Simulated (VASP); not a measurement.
Input:

```
Sn
1.0
    0.00000     3.28233     3.28233
    3.28233     0.00000     3.28233
    3.28233     3.28233     0.00000
Sn
2
Cartesian
  0.00000   0.00000   0.00000
  1.64116   1.64116   1.64116
```

Computed with r2SCAN meta-GGA, VASP's PBE PAW potentials (set 64) (plane waves; VASP). Numerical set-up: 400 eV cut-off, 9×9×9 Γ-centred mesh, first-order Methfessel-Paxton smearing of 0.10 eV, potentials Sn_d.

Unless said otherwise, spin-orbit coupling is left out, though it shifts the bands of the heavy elements here.

**Question.** Estimate the energy per atom (σ→0), band gap (on the k-mesh) with the smallest direct gap where there is one.

**Answer.** 
band gap (on the k-mesh): none (metal, semimetal or under 0.01 eV)
energy per atom (σ→0): -2387.5 kJ/mol of atoms

Total energies compare only between runs with the same potentials, cut-off and functional.

The compound is Sn in the diamond structure, grey tin, stable below 13 °C. It was relaxed first. The start is the result of an earlier pass.
